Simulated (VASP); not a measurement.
MgSe (relaxed from the rock salt structure, space group Fm-3m) relaxed at rising pressure, in one space group throughout; other phases were not tried. The pressures are those reached. Calculation: PBEsol GGA, VASP's PBE PAW potentials (set 64) (plane waves; VASP).

```csv
P (GPa),V (Å³/atom),k-mesh
0.02,20.208,8×8×8
5.00,18.912,9×9×9
9.99,17.941,9×9×9
19.82,16.546,9×9×9
29.98,15.510,9×9×9
```

A change of mesh leaves a small step in the series.

Problem. Fit an equation of state and predict the volume at 44.91 GPa.

Solution. Least squares on the third-order Birch-Murnaghan form, P = (3B0/2)(y⁷ − y⁵)[1 + (3/4)(B′ − 4)(y² − 1)] with y = (V0/V)^(1/3), gives V0 = 20.214 Å³/atom, B0 = 65 GPa and B′ = 4.1, and so 14.392 Å³/atom. The run gave 14.389 Å³/atom, -0.0 % from the fit.

Pressures at which the relaxation failed are left out.

The structure was generated: MgSe was put into the rock salt type (Fm-3m), which need not be its known phase.
